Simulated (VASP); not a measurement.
All values below come from PBE GGA, VASP's PBE PAW potentials (set 64) (plane waves; VASP).

A VASP calculation is set up with these files.

### INCAR
```
SYSTEM = Be(100) slab
PREC = Normal
ENCUT = 400
EDIFF = 1E-6
NELM = 100
ALGO = Normal
LREAL = .FALSE.
LASPH = .TRUE.
ISMEAR = 1
SIGMA = 0.1
GGA = PE
LWAVE = .FALSE.
LCHARG = .FALSE.
NELMIN = 4
LDIPOL = .TRUE.
IDIPOL = 3
DIPOL = 0.5 0.5 0.5
LVHAR = .TRUE.
LORBIT = 11
```

### KPOINTS
```
Automatic mesh
0
Gamma
 8 12 1
```

File POSCAR:
```
Be(100) slab
1
    3.5577125545     0.0000000000     0.0000000000
    0.0000000000     2.2668380689     0.0000000000
    0.0000000000     0.0000000000    30.5533987323
Be
16
Direct
  0.2500000000   0.5000000000   0.2844599220
  0.7500000000   0.0000000000   0.2686026303
  0.2500000000   0.0000000000   0.3480236809
  0.7500000000   0.5000000000   0.3301139514
  0.2500000000   0.5000000000   0.4129688112
  0.7500000000   0.0000000000   0.3931723606
  0.2500000000   0.0000000000   0.4784832621
  0.7500000000   0.5000000000   0.4566913035
  0.2500000000   0.5000000000   0.5433086965
  0.7500000000   0.0000000000   0.5215167379
  0.2500000000   0.0000000000   0.6068276394
  0.7500000000   0.5000000000   0.5870311888
  0.2500000000   0.5000000000   0.6698860486
  0.7500000000   0.0000000000   0.6519763191
  0.2500000000   1.0000000000   0.7313973697
  0.7500000000   0.5000000000   0.7155400780
```

POTCAR, in this order: Be (PBE.64 set). Program: vasp_std. Read from the step before: WAVECAR.

The resulting files:

### OSZICAR
```
       N       E                     dE             d eps       ncg     rms          rms(c)
DAV:   1    -0.583637276577E+02   -0.58364E+02   -0.33043E-05  2040   0.307E-02    0.593E-03
DAV:   2    -0.583637216343E+02    0.60235E-05   -0.16109E-05  2093   0.218E-02    0.169E-03
DAV:   3    -0.583637216033E+02    0.31005E-07   -0.24941E-06  1841   0.119E-02    0.110E-03
DAV:   4    -0.583637213238E+02    0.27943E-06   -0.99202E-07  1634   0.684E-03
   1 F= -.58363721E+02 E0= -.58363746E+02  d E =0.742690E-04
```

File OUTCAR:
```
------------------------ aborting loop because EDIFF is reached ----------------------------------------
  FORCE on cell =-STRESS in cart. coord.  units (eV):
  Direction    XX          YY          ZZ          XY          YZ          ZX
  --------------------------------------------------------------------------------------
  Total       -0.9737529      0.6784688     -0.9644715      0.0000000      0.0000000      0.0000000
  in kB       -6.3315271      4.4115332     -6.2711773      0.0000000      0.0000000      0.0000000
  external PRESSURE =      -2.7303904 kB  Pullay stress =       0.0000000 kB
  volume of cell :      246.41
      direct lattice vectors                 reciprocal lattice vectors
     3.557712555  0.000000000  0.000000000     0.281079481  0.000000000  0.000000000
     0.000000000  2.266838069  0.000000000     0.000000000  0.441143112  0.000000000
     0.000000000  0.000000000 30.553398732     0.000000000  0.000000000  0.032729583
 POSITION                                       TOTAL-FORCE (eV/Angst)
 -----------------------------------------------------------------------------------
      0.88943      1.13342      8.69122         0.000000     -0.000000      0.008983
      2.66828      0.00000      8.20672         0.000000      0.000000      0.010843
      0.88943      0.00000     10.63331         0.000000      0.000000      0.017738
      2.66828      1.13342     10.08610         0.000000     -0.000000      0.018393
      0.88943      1.13342     12.61760         0.000000     -0.000000      0.022525
      2.66828      0.00000     12.01275         0.000000     -0.000000      0.016400
      0.88943      0.00000     14.61929        -0.000000     -0.000000      0.007362
      2.66828      1.13342     13.95347         0.000000     -0.000000      0.017313
      0.88943      1.13342     16.59993         0.000000      0.000000     -0.017313
      2.66828      0.00000     15.93411        -0.000000     -0.000000     -0.007362
      0.88943      0.00000     18.54065         0.000000     -0.000000     -0.016400
      2.66828      1.13342     17.93580         0.000000     -0.000000     -0.022525
      0.88943      1.13342     20.46730         0.000000     -0.000000     -0.018393
      2.66828      0.00000     19.92009         0.000000     -0.000000     -0.017738
      0.88943      0.00000     22.34668        -0.000000     -0.000000     -0.010843
      2.66828      1.13342     21.86218        -0.000000     -0.000000     -0.008983
 -----------------------------------------------------------------------------------
    total drift:                               -0.000000      0.000000     -0.000000
  FREE ENERGIE OF THE ION-ELECTRON SYSTEM (eV)
  ---------------------------------------------------
  free  energy   TOTEN  =       -58.3637213238 eV

  energy  without entropy=      -58.3637955929  energy(sigma->0) =      -58.36374608

 total charge

# of ion       s       p       d       tot
------------------------------------------
    1        0.416   0.734   0.000   1.150
    2        0.421   0.642   0.000   1.063
    3        0.408   0.768   0.000   1.176
    4        0.423   0.767   0.000   1.190
    5        0.405   0.754   0.000   1.159
    6        0.412   0.775   0.000   1.187
    7        0.404   0.753   0.000   1.157
    8        0.406   0.763   0.000   1.169
    9        0.406   0.763   0.000   1.169
   10        0.404   0.753   0.000   1.157
   11        0.412   0.775   0.000   1.187
   12        0.405   0.754   0.000   1.159
   13        0.423   0.767   0.000   1.190
   14        0.408   0.768   0.000   1.176
   15        0.421   0.642   0.000   1.063
   16        0.416   0.734   0.000   1.150
--------------------------------------------------
tot          6.589  11.910   0.000  18.499
```
(Selected blocks of OUTCAR.)

OUTCAR:
```
 val. band max:        1.3163396279   @ k =   0.0000   0.0000   0.0000

 cond. band min:       1.3305083891   @ k =   0.1250   0.5000   0.0000


 Fermi energy:         1.3260710033

 k-point     1 :       0.0000    0.0000    0.0000
  band No.  band energies     occupation
      1      -9.8128      2.00000
      2      -9.4659      2.00000
      3      -8.9042      2.00000
      4      -8.1556      2.00000
      5      -7.2120      2.00000
      6      -6.0913      2.00000
      7      -4.8051      2.00000
      8      -2.8403      2.00000
      9      -2.7892      2.00000
     10      -2.4426      2.00000
     11      -2.2857      2.00000
     12      -1.7583      2.00000
     13      -0.8519      2.00000
     14      -0.3708      2.00000
     15       0.2922      2.00000
     16       1.3163      1.16385
     17       1.6436     -0.00007
     18       2.4166     -0.00000
     19       2.6230     -0.00000
     20       2.7229     -0.00000
     21       2.9384     -0.00000
     22       2.9523     -0.00000
     23       3.0187     -0.00000
     24       4.3719      0.00000
     25       5.1684      0.00000

 k-point     2 :       0.1250    0.0000    0.0000
  band No.  band energies     occupation
      1      -9.6766      2.00000
      2      -9.3298      2.00000
      3      -8.7680      2.00000
      4      -8.0196      2.00000
      5      -7.0768      2.00000
      6      -5.9579      2.00000
      7      -4.6792      2.00000
      8      -3.5964      2.00000
      9      -3.2211      2.00000
     10      -2.7110      2.00000
     11      -2.5539      2.00000
     12      -2.1837      2.00000
     13      -1.7423      2.00000
     14      -0.8200      2.00000
     15      -0.4094      2.00000
     16       0.1392      2.00000
     17       2.1772     -0.00000
     18       2.3038     -0.00000
     19       3.5355      0.00000
     20       3.6998      0.00000
     21       3.8170      0.00000
     22       3.8456      0.00000
     23       4.0471      0.00000
...
```

The cell is a thin slab with vacuum, built from Be (hcp): (100) face.
